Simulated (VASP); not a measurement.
Calculation: PBEsol GGA, VASP's PBE PAW potentials (set 64) (plane waves; VASP).

Input for VASP

KPOINTS:
```
k-points along high-symmetry lines
15
Line-mode
Reciprocal
  0.000000   0.000000   0.000000 ! GAMMA
  0.500000   0.000000   0.500000 ! X

  0.500000   0.000000   0.500000 ! X
  0.625000   0.250000   0.625000 ! U

  0.375000   0.375000   0.750000 ! K
  0.000000   0.000000   0.000000 ! GAMMA

  0.000000   0.000000   0.000000 ! GAMMA
  0.500000   0.500000   0.500000 ! L

  0.500000   0.500000   0.500000 ! L
  0.500000   0.250000   0.750000 ! W

  0.500000   0.250000   0.750000 ! W
  0.500000   0.000000   0.500000 ! X
```

File POSCAR:
```
SrSe
1.0
  0.0000000000   3.1015092161   3.1015092161
  3.1015092161   0.0000000000   3.1015092161
  3.1015092161   3.1015092161   0.0000000000
Sr Se
1 1
direct
  1.0000000000   0.0000000000   0.0000000000
  0.5000000000   0.5000000000   0.5000000000
```

### INCAR
```
SYSTEM = SrSe
PREC = Accurate
ENCUT = 400
EDIFF = 1E-7
NELM = 100
ALGO = Normal
LREAL = .FALSE.
LASPH = .TRUE.
ISMEAR = 0
SIGMA = 0.05
GGA = PS
LMAXMIX = 4
LWAVE = .FALSE.
LCHARG = .FALSE.
LORBIT = 11
ICHARG = 11
```

POTCAR, in this order: Sr_sv Se (PBE.64 set). Program: vasp_std. Read from the step before: CHGCAR.

Output

OSZICAR:
```
       N       E                     dE             d eps       ncg     rms          rms(c)
DAV:   1     0.622274893274E+02    0.62227E+02   -0.65129E+03  2176   0.974E+02
DAV:   2    -0.480915264085E+01   -0.67037E+02   -0.61867E+02  2664   0.190E+02
DAV:   3    -0.846533559265E+01   -0.36562E+01   -0.36255E+01  3012   0.409E+01
DAV:   4    -0.860061102484E+01   -0.13528E+00   -0.13518E+00  3128   0.737E+00
DAV:   5    -0.860312350829E+01   -0.25125E-02   -0.25123E-02  2992   0.882E-01
DAV:   6    -0.860315341987E+01   -0.29912E-04   -0.29911E-04  3032   0.873E-02
DAV:   7    -0.860315363943E+01   -0.21956E-06   -0.21956E-06  2920   0.785E-03
DAV:   8    -0.860315364091E+01   -0.14743E-08   -0.14605E-08  1940   0.782E-04
   1 F= -.86031536E+01 E0= -.86031536E+01  d E =-.675207E-17
```

OUTCAR:
```
 val. band max:        1.6363230236   @ k =   0.0000   0.0000   0.0000

 cond. band min:       3.6588627952   @ k =   0.5000   0.0000   0.5000



 k-point     1 :       0.0000    0.0000    0.0000
  band No.  band energies     occupation
      1     -32.1609      2.00000
      2     -14.1600      2.00000
      3     -14.1600      2.00000
      4     -14.1600      2.00000
      5      -9.7294      2.00000
      6       1.6363      2.00000
      7       1.6363      2.00000
      8       1.6363      2.00000
      9       4.5431      0.00000
     10       5.5487      0.00000
     11       5.5487      0.00000
     12       5.5487      0.00000

 k-point     2 :       0.0357    0.0000    0.0357
  band No.  band energies     occupation
      1     -32.1607      2.00000
      2     -14.1646      2.00000
      3     -14.1609      2.00000
      4     -14.1609      2.00000
      5      -9.7174      2.00000
      6       1.5233      2.00000
      7       1.6200      2.00000
      8       1.6200      2.00000
      9       4.6358      0.00000
     10       5.5082      0.00000
     11       5.6011      0.00000
     12       5.6011      0.00000

 k-point     3 :       0.0714    0.0000    0.0714
  band No.  band energies     occupation
      1     -32.1601      2.00000
      2     -14.1779      2.00000
      3     -14.1637      2.00000
      4     -14.1637      2.00000
      5      -9.6832      2.00000
      6       1.2406      2.00000
      7       1.5744      2.00000
      8       1.5744      2.00000
      9       4.8510      0.00000
     10       5.3945      0.00000
     11       5.7541      0.00000
     12       5.7541      0.00000

 k-point     4 :       0.1071    0.0000    0.1071
  band No.  band energies     occupation
      1     -32.1591      2.00000
      2     -14.1980      2.00000
      3     -14.1682      2.00000
      4     -14.1682      2.00000
      5      -9.6313      2.00000
      6       0.8874      2.00000
      7       1.5080      2.00000
...
```

The density is held fixed in this step, so its total energy and stress have no physical meaning.

The structure was generated: SrSe was put into the rock salt type (Fm-3m), which need not be its known phase. It was relaxed first, which changed the volume by -24 %.
